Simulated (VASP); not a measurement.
OSZICAR of a VASP run on TaC (rock salt):

**OSZICAR**
```
       N       E                     dE             d eps       ncg     rms          rms(c)
DAV:   1     0.789304524839E+02    0.78930E+02   -0.83058E+03  1848   0.133E+03
DAV:   2    -0.225317308633E+02   -0.10146E+03   -0.97333E+02  2098   0.323E+02
DAV:   3    -0.256337170727E+02   -0.31020E+01   -0.30351E+01  2347   0.506E+01
DAV:   4    -0.256781496999E+02   -0.44433E-01   -0.44083E-01  2132   0.573E+00
DAV:   5    -0.256790741634E+02   -0.92446E-03   -0.91654E-03  2396   0.590E-01    0.251E+01
DAV:   6    -0.222835348568E+02    0.33955E+01   -0.16219E+01  2013   0.320E+01    0.967E+00
DAV:   7    -0.222294138070E+02    0.54121E-01   -0.32797E-01  2046   0.523E+00    0.587E+00
DAV:   8    -0.222053122747E+02    0.24102E-01   -0.69312E-02  1991   0.252E+00    0.404E-01
DAV:   9    -0.222039528016E+02    0.13595E-02   -0.12059E-02  2093   0.714E-01    0.195E-01
DAV:  10    -0.222036903013E+02    0.26250E-03   -0.17834E-03  2078   0.392E-01    0.290E-02
DAV:  11    -0.222036817809E+02    0.85204E-05   -0.52192E-05  2170   0.820E-02    0.186E-02
DAV:  12    -0.222036789249E+02    0.28560E-05   -0.89360E-06  2134   0.308E-02    0.830E-03
DAV:  13    -0.222036786407E+02    0.28420E-06   -0.32236E-07   996   0.714E-03
   1 F= -.22904425E+02 E0= -.22904268E+02  d E =-.229044E+02
       N       E                     dE             d eps       ncg     rms          rms(c)
DAV:   1    -0.222037277759E+02   -0.48851E-04   -0.54286E-01  1863   0.105E+01    0.146E+00
DAV:   2    -0.221915388075E+02    0.12189E-01   -0.18231E-02  1875   0.178E+00    0.541E-01
DAV:   3    -0.221884131536E+02    0.31257E-02   -0.63557E-03  1974   0.924E-01    0.771E-02
DAV:   4    -0.221883046404E+02    0.10851E-03   -0.39480E-04  2220   0.240E-01    0.719E-02
DAV:   5    -0.221883238074E+02   -0.19167E-04   -0.33409E-05  2150   0.585E-02    0.775E-03
DAV:   6    -0.221883240061E+02   -0.19865E-06   -0.12284E-06  1425   0.130E-02
   2 F= -.22901968E+02 E0= -.22901809E+02  d E =0.245750E-02
       N       E                     dE             d eps       ncg     rms          rms(c)
DAV:   1    -0.222079987847E+02   -0.19675E-01   -0.26909E-01  1863   0.749E+00    0.102E+00
DAV:   2    -0.222019747211E+02    0.60241E-02   -0.91745E-03  1872   0.125E+00    0.377E-01
DAV:   3    -0.222004526472E+02    0.15221E-02   -0.30374E-03  1974   0.623E-01    0.564E-02
DAV:   4    -0.222003817932E+02    0.70854E-04   -0.22059E-04  2218   0.181E-01    0.493E-02
DAV:   5    -0.222003823695E+02   -0.57630E-06   -0.16814E-05  2133   0.419E-02    0.563E-03
DAV:   6    -0.222003822550E+02    0.11449E-06   -0.62626E-07  1047   0.903E-03
   3 F= -.22904968E+02 E0= -.22904810E+02  d E =-.543035E-03
```

Task: Which electronic solver shows in the log?

Result: It is blocked Davidson (ALGO = Normal, or the opening steps of other solvers). The INCAR had ALGO = Normal.

Task: Can the final energy be trusted as converged?

Result: Self-consistency was reached. It stopped with EDIFF = 1E-6, NELM = 100, NSW = 60 and EDIFFG = -0.01 after 3 ionic steps (PBE GGA with D3 dispersion (zero damping), plane waves, VASP's PBE PAW potentials (set 64)).

The compound is TaC in the rock salt structure. This run relaxes it. Symmetry was kept, so distortions that lower it aren't found. The electron count is odd and the run is not spin-polarised, which forces a metal.
